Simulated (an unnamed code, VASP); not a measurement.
# IrO2 (1T-IrO2 bilayer, AA): VASP beside the unnamed code, part 2 of 2

Wanted: the spread between two codes on one cell, functional and k mesh. Of the first pair: The structure shown is the start of the unnamed-code relaxation below; VASP solves that cell, so the two are compared at the walk's first step.

VASP 6.6.1 and the unnamed code.

So far: Starting point; the unnamed code: relaxation, PBEsol with D3(BJ).

**3. VASP: single point, PBEsol with D3(BJ), start cell, pair 1**

Level of this step: PBEsol with D3(BJ), zero-moment start; plane waves and PAW (O, Ir) (VASP).

The same cell, functional, mesh and smearing now go to VASP, with its own data sets.

Lines of VASP's logs that name or quote its potential files are left out.

Contents of INCAR:

```
SYSTEM = IrO2
PREC = Accurate
ENCUT = 520
EDIFF = 1E-06
NELM = 200
ISMEAR = -1
SIGMA = 0.05
LREAL = .FALSE.
ALGO = Normal
GGA = PS
IVDW = 12
NBANDS = 30
ISPIN = 2
MAGMOM = -0 -0 -0 -0 -0 -0
LASPH = .TRUE.
LMAXMIX = 4
LORBIT = 11
LWAVE = .FALSE.
LCHARG = .FALSE.
ISIF = 2
LDIPOL = .TRUE.
IDIPOL = 3
DIPOL = 0.5 0.5 0.5
LVHAR = .TRUE.
GGA_COMPAT = .FALSE.
NELMDL = -8
KPAR = 2
```

Contents of POSCAR:

```
IrO2
1.0
    2.8096070000      0.0000000000      0.0000000000
   -1.4048040000      2.4331910000      0.0000000000
    0.0000000000      0.0000000000     45.4216730000
O Ir
4 2
Direct
    0.6666666667      0.3333333333      0.4205041060
    0.3333333333      0.6666666667      0.4680769134
    0.6666666667      0.3333333333      0.5319230866
    0.3333333333      0.6666666667      0.5794958940
    0.0000000000      0.0000000000      0.4442905042
    0.0000000000      0.0000000000      0.5557094958
```

Contents of KPOINTS:

```
Automatic mesh
0
Gamma
12 12 1
0 0 0
```

The projector-augmented-wave data sets are O and Ir (PBE family, release 64).

Started as:

```
mpirun -np 2 vasp_std
```

Numbers of over 12 decimals in the logs are rounded to 6 here.

What it wrote:

```text
[banner, memory and clock lines left out]
running    2 mpi-ranks, on    1 nodes
 distrk:  each k-point on    1 cores,    2 groups
 distr:  one band on    1 cores,    1 groups

 POSCAR found type information on POSCAR O Ir
 POSCAR found :  2 types and       6 ions
|                                                                             |
|               ----> ADVICE to this user running VASP <----                  |
|                                                                             |
|     You enforced a specific xc type in the INCAR file but a different       |
|     [... a line on the potential file left out ...]
|     I HOPE YOU KNOW WHAT YOU ARE DOING!                                     |
|                                                                             |

 LDA part: xc-table for (Slater+PW92), standard interpolation
 POSCAR, INCAR and KPOINTS ok, starting setup
 FFT: planning ... GRIDC
 FFT: planning ... GRID_SOFT
 FFT: planning ... GRID
 WAVECAR not read
 entering main loop
       N       E                     dE             d eps       ncg     rms          rms(c)
DAV:   1     0.472911835591E+03    0.47291E+03   -0.16319E+04  2328   0.110E+03
DAV:   2     0.242069997064E+02   -0.44870E+03   -0.41294E+03  2946   0.321E+02
DAV:   3    -0.473136882622E+02   -0.71521E+02   -0.69768E+02  3096   0.134E+02
DAV:   4    -0.495935567986E+02   -0.22799E+01   -0.22530E+01  3036   0.284E+01
DAV:   5    -0.496449947419E+02   -0.51438E-01   -0.51327E-01  3068   0.397E+00
DAV:   6    -0.496463981831E+02   -0.14034E-02   -0.14025E-02  3134   0.626E-01
DAV:   7    -0.496464376830E+02   -0.39500E-04   -0.39495E-04  3130   0.908E-02
DAV:   8    -0.496464386609E+02   -0.97792E-06   -0.97771E-06  3028   0.143E-02    0.649E+01
DAV:   9    -0.431475228911E+02    0.64989E+01   -0.39366E+01  3600   0.601E+01    0.359E+01
DAV:  10    -0.429138675862E+02    0.23366E+00   -0.14872E+01  3374   0.462E+01    0.196E+01
DAV:  11    -0.416089279424E+02    0.13049E+01   -0.28351E+00  3594   0.190E+01    0.850E-01
DAV:  12    -0.416278334929E+02   -0.18906E-01   -0.24118E-01  2700   0.290E+00    0.679E-01
DAV:  13    -0.416262545965E+02    0.15789E-02   -0.75731E-03  3170   0.849E-01    0.384E-01
DAV:  14    -0.416263067878E+02   -0.52191E-04   -0.16071E-03  3142   0.390E-01    0.171E-01
[...]
DAV:  25    -0.416265208164E+02   -0.19764E-04   -0.10967E-06  2312   0.476E-03    0.746E-03
DAV:  26    -0.416265509203E+02   -0.30104E-04   -0.30883E-06  2484   0.673E-03    0.336E-03
DAV:  27    -0.416265655174E+02   -0.14597E-04   -0.10485E-06  2362   0.383E-03    0.216E-03
DAV:  28    -0.416265771757E+02   -0.11658E-04   -0.10232E-06  2348   0.299E-03    0.250E-03
DAV:  29    -0.416265802026E+02   -0.30270E-05   -0.13526E-07  2112   0.144E-03    0.232E-03
DAV:  30    -0.416265820208E+02   -0.18181E-05   -0.36646E-08  1852   0.107E-03    0.591E-04
DAV:  31    -0.416265835526E+02   -0.15318E-05   -0.32564E-08  1928   0.857E-04    0.935E-04
DAV:  32    -0.416265841688E+02   -0.61621E-06   -0.11006E-08  1824   0.501E-04
   1 F= -.42519346E+02 E0= -.42479469E+02  d E =-.797542E-01  mag=    -0.0000
```

OUTCAR, selected parts (step 3):

```text
ion  position               nearest neighbor table
   1  0.667  0.333  0.421-   5 1.95   5 1.95   5 1.95
   2  0.333  0.667  0.468-   5 1.95   5 1.95   5 1.95
   3  0.667  0.333  0.532-   6 1.95   6 1.95   6 1.95
   4  0.333  0.667  0.579-   6 1.95   6 1.95   6 1.95
   5  0.000  0.000  0.444-   1 1.95   1 1.95   1 1.95   2 1.95   2 1.95   2 1.95
   6  0.000  0.000  0.556-   4 1.95   4 1.95   4 1.95   3 1.95   3 1.95   3 1.95

  LATTYP: Found a hexagonal cell.
 ALAT       =     2.8096070000
 C/A-ratio  =    16.1665574580

 Subroutine GETGRP returns: Found 12 space group operations
 (whereof 12 operations were pure point group operations)

The static configuration has the point symmetry D_3d.

 Found     19 irreducible k-points:

   k-points           NKPTS =     19   k-points in BZ     NKDIM =     19   number of bands    NBANDS=     30

   dimension x,y,z NGX =    24 NGY =   24 NGZ =  350
   dimension x,y,z NGXF=    48 NGYF=   48 NGZF=  700

   ENCUT  =  520.0 eV  38.22 Ry    6.18 a.u.   5.22  5.22 84.45*2*pi/ulx,y,z

   NELECT =      42.0000    total number of electrons

 k-points in reciprocal lattice and weights: Automatic mesh
   0.00000000  0.00000000  0.00000000       0.007
   0.08333333  0.00000000  0.00000000       0.042
   0.16666667  0.00000000  0.00000000       0.042
   0.25000000  0.00000000  0.00000000       0.042
   0.33333333  0.00000000  0.00000000       0.042
   0.41666667  0.00000000  0.00000000       0.042
   0.50000000  0.00000000  0.00000000       0.021
   0.08333333  0.08333333  0.00000000       0.042
   0.16666667  0.08333333  0.00000000       0.083
[...]
0.33333333  0.25000000  0.00000000       0.083
   0.33333333  0.33333333  0.00000000       0.014

 dipolmoment           0.000000      0.000000     -0.000000 electrons x Angstroem

 average (electrostatic) potential at core
       1 -80.4315       2 -80.4531       3 -80.4531       4 -80.4315       5 -63.2649
       6 -63.2649

 E-fermi :  -3.8916

 spin component 1
 k-point     1 :       0.0000    0.0000    0.0000
  band No.  band energies     occupation
    ...
     18      -6.5877      1.00000
     19      -6.5853      1.00000
     20      -6.5853      1.00000
     21      -4.1890      0.99739
     22      -4.0249      0.93490
     23      -0.1883      0.00000
     24      -0.1883      0.00000
     25      -0.1654      0.00000
     26      -0.1654      0.00000
     27       0.5075      0.00000
    ...

 k-point     2 :       0.0833    0.0000    0.0000
  band No.  band energies     occupation
    ...
     18      -6.1665      1.00000
     19      -5.9564      1.00000
     20      -5.9536      1.00000
     21      -4.1301      0.99158
     22      -3.9510      0.76612
     23      -0.4668      0.00000
     24      -0.4445      0.00000
     25      -0.2059      0.00000
     26      -0.1810      0.00000
     27       0.8939      0.00000
    ...

 k-point     3 :       0.1667    0.0000    0.0000
  band No.  band energies     occupation
    ...
     17      -6.0095      1.00000
     18      -5.9704      1.00000
     19      -5.2046      1.00000
     20      -5.2009      1.00000
     21      -3.9962      0.88996
     22      -3.8117      0.16805
     23      -1.0038      0.00000
     24      -0.8749      0.00000
     25      -0.2211      0.00000
     26      -0.1928      0.00000
    ...

 k-point     4 :       0.2500    0.0000    0.0000
  band No.  band energies     occupation
    ...
     16      -7.1815      1.00000
     17      -6.0427      1.00000
     18      -5.9710      1.00000
     19      -4.6695      1.00000
     20      -4.6618      1.00000
     21      -3.8661      0.37524
     22      -3.7207      0.03173
     23      -1.1917      0.00000
     24      -0.9593      0.00000
     25      -0.1588      0.00000
    ...

 k-point     5 :       0.3333    0.0000    0.0000
  band No.  band energies     occupation
    ...
     16      -7.5489      1.00000
     17      -6.1317      1.00000
     18      -6.0523      1.00000
     19      -4.4153      0.99997
     20      -4.4073      0.99997
     21      -3.8112      0.16682
     22      -3.7225      0.03287
     23      -0.7915      0.00000
     24      -0.5489      0.00000
     25       0.0011      0.00000
    ...

 k-point     6 :       0.4167    0.0000    0.0000
  band No.  band energies     occupation
    ...
     16      -7.8527      1.00000
     17      -6.2855      1.00000
     18      -6.2087      1.00000
     19      -4.3694      0.99993
     20      -4.3659      0.99992
     21      -3.8220      0.19900
     22      -3.7853      0.10651
     23      -0.1500      0.00000
     24      -0.0009      0.00000
     25       0.1751      0.00000
    ...

 Edisp (eV)   -0.89276

  Total      21.77149    21.77149     8.31942    -0.00000     0.00000     0.00000
  in kB     112.33469   112.33469    42.92585    -0.00002     0.00000     0.00000
  external pressure =       89.20 kB  Pullay stress =        0.00 kB

  energy-cutoff  :      520.00
  volume of cell :      310.52
      direct lattice vectors                 reciprocal lattice vectors
     2.809607000  0.000000000  0.000000000     0.355921664  0.205491545  0.000000000
    -1.404804000  2.433191000  0.000000000     0.000000000  0.410982944  0.000000000
     0.000000000  0.000000000 45.421673000     0.000000000  0.000000000  0.022015922

 POSITION                                       TOTAL-FORCE (eV/Angst)
 -----------------------------------------------------------------------------------
      1.40480      0.81106     19.10000         0.000000      0.000000     -2.092081
     -0.00000      1.62213     21.26084        -0.000000      0.000000      2.135712
      1.40480      0.81106     24.16084         0.000000     -0.000000     -2.135712
     -0.00000      1.62213     26.32167         0.000000     -0.000000      2.092081
      0.00000      0.00000     20.18042        -0.000000      0.000000      0.093730
      0.00000      0.00000     25.24126        -0.000000      0.000000     -0.093730
 -----------------------------------------------------------------------------------
    total drift:                                0.000000      0.000000      0.000000

  FREE ENERGIE OF THE ION-ELECTRON SYSTEM (eV)
  ---------------------------------------------------
  free  energy   TOTEN  =       -42.5193461012 eV

  energy  without entropy=      -42.4395919226  energy(sigma->0) =      -42.47946901

 vacuum level on the upper side and lower side of the slab         2.509         2.509

 total charge
# of ion       s       p       d       tot
------------------------------------------
    1        1.577   3.439   0.000   5.015
    2        1.577   3.437   0.000   5.014
    3        1.577   3.437   0.000   5.014
    4        1.577   3.439   0.000   5.015
    5        0.696   0.991   7.172   8.858
    6        0.696   0.991   7.172   8.858
--------------------------------------------------
tot          7.698  15.735  14.343  37.776

 magnetization (x)
# of ion       s       p       d       tot
------------------------------------------
    1       -0.000  -0.000   0.000  -0.000
    2        0.000  -0.000   0.000  -0.000
    3        0.000  -0.000   0.000  -0.000
    4       -0.000  -0.000   0.000  -0.000
    5       -0.000   0.000  -0.000  -0.000
    6       -0.000   0.000  -0.000  -0.000
--------------------------------------------------
tot         -0.000  -0.000  -0.000  -0.000

[... 3 further parts left out ...]
```

This run allows spin, but its moments start at zero, where symmetry between the spins tends to hold them, although Ir can carry a moment. The PAW data sets were made with PBE, which is usual practice but a small mismatch for other functionals.

**4. Side by side**

Known differences besides the potentials themselves: the unnamed code cuts the interaction across the vacuum, VASP repeats the sheet with a dipole correction (LDIPOL); the data sets hold 58 valence electrons in the unnamed code (on its default PAW (the set named soft_2) files) and 42 in VASP; the cutoff is 420 eV in the unnamed code and 520 eV in VASP; the unnamed code makes its cores anew for this functional, VASP keeps those of its PBE data sets. Total energies have different zeros and are not compared.

Forces (eV/Å; atoms numbered as in POSCAR):

```csv
atom,"unnamed code x, y, z","VASP x, y, z"
O1,"0.000, 0.000, -1.747","0.000, 0.000, -2.092"
O2,"0.000, 0.000, 1.778","0.000, 0.000, 2.136"
O3,"0.000, 0.000, -1.778","0.000, 0.000, -2.136"
O4,"0.000, 0.000, 1.747","0.000, 0.000, 2.092"
Ir5,"0.000, 0.000, 0.087","0.000, 0.000, 0.094"
Ir6,"0.000, 0.000, -0.087","0.000, 0.000, -0.094"
```

The forces differ by 166 meV/Å r.m.s., which is 16.6 % of the r.m.s. force of 0.997 eV/Å (both taken over all components). Moments aren't recorded for both runs of this pair, so they may hold unlike magnetic states. Where the cell holds vacuum, a pressure given here is an average over it and none of the material.

**5. What the set-up changes**

Further runs change the set-up of one program: the unnamed code's method, potentials or start, or VASP's data sets, cutoff or form of LDA. The table gives that difference for each run.

```csv
run,r.m.s. force difference (meV/Å)
as above,166
VASP with the data sets O and Ir_sv_GW,23
```

**6. The unnamed code: relaxation, PBEsol with D3(BJ)**

This run makes the geometry at which the two programs are then compared.

The structure compared here is the end of the unnamed-code relaxation.

This is the run of step 2 again, met here at its other cell.

**7. VASP: single point, PBEsol with D3(BJ), relaxed cell, pair 2**

The same cell, functional, mesh and smearing now go to VASP, with its own data sets.

INCAR is that of step 3.

Contents of POSCAR:

```
IrO2
1.0
    3.1065633505      0.0000000000      0.0000000000
   -1.5532816753      2.6903627800      0.0000000000
    0.0000000000      0.0000000000     45.4216734428
O Ir
4 2
Direct
    0.6666666667      0.3333333333      0.4350439644
    0.3333333333      0.6666666667      0.4740566021
    0.6666666667      0.3333333333      0.5259433979
    0.3333333333      0.6666666667      0.5649560356
    0.0000000000      0.0000000000      0.4546350299
    0.0000000000      0.0000000000      0.5453649701
```

KPOINTS is that of step 3.

Started as:

```
mpirun -np 2 vasp_std
```

What it wrote:

```text
[banner, memory and clock lines left out]
running    2 mpi-ranks, on    1 nodes
[...]
[... a notice as in an earlier step ...]

 LDA part: xc-table for (Slater+PW92), standard interpolation
 POSCAR, INCAR and KPOINTS ok, starting setup
[...]
entering main loop
       N       E                     dE             d eps       ncg     rms          rms(c)
DAV:   1     0.445897725982E+03    0.44590E+03   -0.15620E+04  2416   0.107E+03
DAV:   2     0.280736881607E+02   -0.41782E+03   -0.38373E+03  3040   0.303E+02
DAV:   3    -0.483765169311E+02   -0.76450E+02   -0.75021E+02  3170   0.133E+02
DAV:   4    -0.510048440100E+02   -0.26283E+01   -0.25910E+01  3028   0.297E+01
[...]
DAV:  23    -0.438289118360E+02   -0.73074E-05   -0.17730E-07  2030   0.125E-03    0.405E-04
DAV:  24    -0.438289145267E+02   -0.26907E-05   -0.78092E-08  2000   0.963E-04    0.535E-04
DAV:  25    -0.438289150987E+02   -0.57198E-06   -0.16452E-08  1900   0.611E-04
   1 F= -.44656122E+02 E0= -.44632035E+02  d E =-.481736E-01  mag=    -0.0000
```

Hardware: 2 MPI ranks of Intel Xeon Platinum 8375C at 2.90GHz (Ice Lake), shared host.

Parts of OUTCAR (step 7):

```text
 Edisp (eV)   -0.82721

  Total       1.54765     1.54765     0.60649    -0.00000     0.00000     0.00000
  in kB       6.53176     6.53176     2.55965    -0.00000     0.00000     0.00000
  external pressure =        5.21 kB  Pullay stress =        0.00 kB

 POSITION                                       TOTAL-FORCE (eV/Angst)
 -----------------------------------------------------------------------------------
      1.55328      0.89679     19.76042        -0.000000      0.000000     -0.200480
     -0.00000      1.79358     21.53244        -0.000000      0.000000      0.206107
      1.55328      0.89679     23.88923        -0.000000     -0.000000     -0.206107
     -0.00000      1.79358     25.66125         0.000000     -0.000000      0.200480
      0.00000      0.00000     20.65028        -0.000000     -0.000000     -0.005980
      0.00000      0.00000     24.77139        -0.000000     -0.000000      0.005980
 -----------------------------------------------------------------------------------
    total drift:                               -0.000000     -0.000000     -0.000000

  FREE ENERGIE OF THE ION-ELECTRON SYSTEM (eV)
  ---------------------------------------------------
  free  energy   TOTEN  =       -44.6561218692 eV

  energy  without entropy=      -44.6079482349  energy(sigma->0) =      -44.63203505

 magnetization (x)
# of ion       s       p       d       tot
------------------------------------------
    1        0.000  -0.000   0.000  -0.000
    2        0.000  -0.000   0.000  -0.000
    3        0.000  -0.000   0.000  -0.000
    4        0.000  -0.000   0.000  -0.000
    5       -0.000  -0.000  -0.000  -0.000
    6       -0.000  -0.000  -0.000  -0.000
--------------------------------------------------
tot         -0.000  -0.000  -0.000  -0.000

[... 1 part as in an earlier step ...]

[... 2 further parts left out ...]
[key lines of the parts left out:]
E-fermi :  -4.3307
```

**8. Differences**

What differs besides the data sets and the points named for the pairs above, as far as they apply: the data sets hold 58 valence electrons in the unnamed code (on its default PAW (the set named soft_2) files) and 42 in VASP. Total energies have different zeros and are not compared.

Forces (eV/Å; atoms numbered as in POSCAR):

```csv
atom,"unnamed code x, y, z","VASP x, y, z"
O1,"0.000, 0.000, 0.001","0.000, 0.000, -0.200"
O2,"0.000, 0.000, -0.002","0.000, 0.000, 0.206"
O3,"0.000, 0.000, 0.002","0.000, 0.000, -0.206"
O4,"0.000, 0.000, -0.001","0.000, 0.000, 0.200"
Ir5,"0.000, 0.000, 0.000","0.000, 0.000, -0.006"
Ir6,"0.000, 0.000, 0.000","0.000, 0.000, 0.006"
```

The forces differ by 97 meV/Å r.m.s., where the r.m.s. force is 0.001 eV/Å in the unnamed code and 0.096 eV/Å in VASP: the atoms lie near their places of rest in the unnamed code, so a percentage would say little (all taken over all components). Where the cell holds vacuum, a pressure given here is an average over it and none of the material.

**9. What came out**

```json
{
  "r.m.s. force difference (single point, PBEsol with D3(BJ), start cell, pair 1)": "17 % of the r.m.s. force",
  "r.m.s. force difference (single point, PBEsol with D3(BJ), relaxed cell, pair 2)": "97 meV/Å"
}
```

The r.m.s. force difference is 97 meV/Å (single point, PBEsol with D3(BJ), relaxed cell, pair 2), beyond the 12 meV/Å picked in this series as the mark of a large difference. The data sets hold unlike numbers of valence electrons (58 in the unnamed code and 42 in VASP), so part of the differences may come from the potentials. Single point, PBEsol with D3(BJ), start cell, pair 1, VASP with the data sets O and Ir_sv_GW: r.m.s. force difference goes from 166 to 23 meV/Å. What causes the difference of the single point, PBEsol with D3(BJ), relaxed cell, pair 2 pair stays open here. How closely two codes agree says nothing of how well the functional describes the real material.

[Lines on the potential files, build, host, timing and source positions are cut from VASP's logs without a mark.]

[Logs are printed without paths, hosts, clocks, repeated set-up lines and the standing remarks that a program may print on its own settings, such as how far it seeks lower states.]

[Hosts, paths, dates, database ids (printed as entryN), source tags and the programs' standing remarks are cut or masked in the printed files.]

[VASP runs that did not converge can be left out without a line of their own.]
